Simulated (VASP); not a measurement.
VASP input:

KPOINTS:
```
Automatic mesh
0
Gamma
10 10 10
0 0 0
```

INCAR:
```
SYSTEM = LiF
PREC = Accurate
ENCUT = 600
EDIFF = 1E-7
NELM = 100
ALGO = Normal
LREAL = .FALSE.
LASPH = .TRUE.
ISMEAR = 0
SIGMA = 0.05
GGA = PE
LWAVE = .FALSE.
LCHARG = .FALSE.
ISIF = 2
```

**POSCAR**
```
LiF
1.0
  0.0000000000   2.0277431141   2.0277431141
  2.0277431141   0.0000000000   2.0277431141
  2.0277431141   2.0277431141   0.0000000000
Li F
1 1
Cart
  0.0000000000   0.0000000000   0.0000000000
  2.0277431141   2.0527431139   2.0277431141
```

POTCAR, in this order: Li_sv F (PBE.64 set). Program: vasp_std.

Question: Translate this PBE calculation to Quantum ESPRESSO's pw.x.

Answer: One equivalent input (not run):
```
&CONTROL
  calculation = 'scf'
  pseudo_dir = './pseudo'
  outdir = './out'
  tprnfor = .true.
  tstress = .true.
/
&SYSTEM
  ibrav = 0
  nat = 2
  ntyp = 2
  ecutwfc = 84
  occupations = 'smearing'
  smearing = 'gaussian'
  degauss = 0.003675
  input_dft = 'pbe'
/
&ELECTRONS
  conv_thr = 7.3e-09
  electron_maxstep = 100
/
ATOMIC_SPECIES
  Li 6.940 Li.upf
  F 18.998 F.upf
CELL_PARAMETERS angstrom
     0.0000000    2.0277431    2.0277431
     2.0277431    0.0000000    2.0277431
     2.0277431    2.0277431    0.0000000
ATOMIC_POSITIONS crystal
  Li   0.0000000  0.0000000  0.0000000
  F    0.5061645  0.4938355  0.5061645
K_POINTS automatic
  10 10 10 0 0 0
```
Limits of the translation: the potentials are each code's own (VASP's PAW set, PseudoDojo norm-conserving files in pw.x), so ENCUT and ecutwfc are chosen apart and not converted; conv_thr bounds pw.x's estimated SCF error, while EDIFF bounds the energy change between steps.

The compound is LiF in the rock salt structure. This cell was strained or had an atom moved on purpose.
